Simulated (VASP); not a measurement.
VASP runs on HfSb (a trial cell in the CsCl structure, space group Pm-3m) share one base input (PBE GGA, plane waves, VASP's PBE PAW potentials (set 64)) and change the settings named in each case.

**POSCAR**
```
HfSb
1
    3.5715120000     0.0000000000     0.0000000000
    0.0000000000     3.5715120000     0.0000000000
    0.0000000000     0.0000000000     3.5715120000
Hf Sb
1 1
Direct
  0.0000000000   0.0000000000   0.0000000000
  0.5000000000   0.5000000000   0.5000000000
```

INCAR:
```
ALGO = Normal
LCHARG = .False.
EDIFF = 1E-6
ISIF = 2   ! forces and stress, cell fixed
ENCUT = 400   ! plane-wave cut-off (eV)
NELM = 100   ! most electronic steps
LREAL = .False.   ! projection in real space or not
LMAXMIX = 6   ! l cut-off of mixed one-centre charges
PREC = Accurate
ISMEAR = 1   ! Methfessel-Paxton
GGA = PE   ! PBE
SYSTEM = HfSb
LASPH = .True.   ! aspherical one-centre terms
LWAVE = .False.
SIGMA = 0.1   ! width (eV)
```

File KPOINTS:
```
Automatic mesh
0
G
 9 9 9
```

POTCAR, in this order: Hf_pv Sb (PBE.64 set). Program: vasp_std.

```
change                      E(σ→0) (eV/atom)  pressure (GPa)  −TS (eV)
--------------------------  ----------------  --------------  --------
base run                             -7.3202           -2.44   -0.0027
ISMEAR = -1, SIGMA = 0.3             -7.3325           -1.51   -0.5050
ISMEAR = 2                           -7.3200           -2.40   -0.0027
ISMEAR = 2, SIGMA = 0.02             -7.3199           -2.31   -0.0002
ISMEAR = 2, SIGMA = 0.01             -7.3198           -2.30   -0.0001
ISMEAR = 0, SIGMA = 0.05             -7.3200           -2.39   -0.0046
ISMEAR = -5, SIGMA removed                 ?               ?    0.0000
ISMEAR = -4, SIGMA removed           -7.2893           -2.30    0.0000
```

Problem. Complete the blanks.

Solution. 
- ISMEAR = -5, SIGMA removed, E(σ→0) (eV/atom): -7.3237
- ISMEAR = -5, SIGMA removed, pressure (GPa): -2.54

Unless said otherwise, spin-orbit coupling is left out, though it shifts the bands of the heavy elements here.

Left out are runs that ran out of time, are held back, or changed the cell or the kind of run, fixed moments of cells without a moment, rows past the twelfth, gaps on odd meshes, pressures of charged cells and columns that move by less than the noise.

The structure was generated: HfSb was put into the CsCl type (Pm-3m), which need not be its known phase. The cell was not relaxed at this level. All rows use the 9×9×9 mesh. The tetrahedron rows (ISMEAR = -4 and -5) differ from each other and from the narrow smearings through k-mesh error, which shrinks on denser meshes. The electron count is odd and the run is not spin-polarised, which forces a metal.
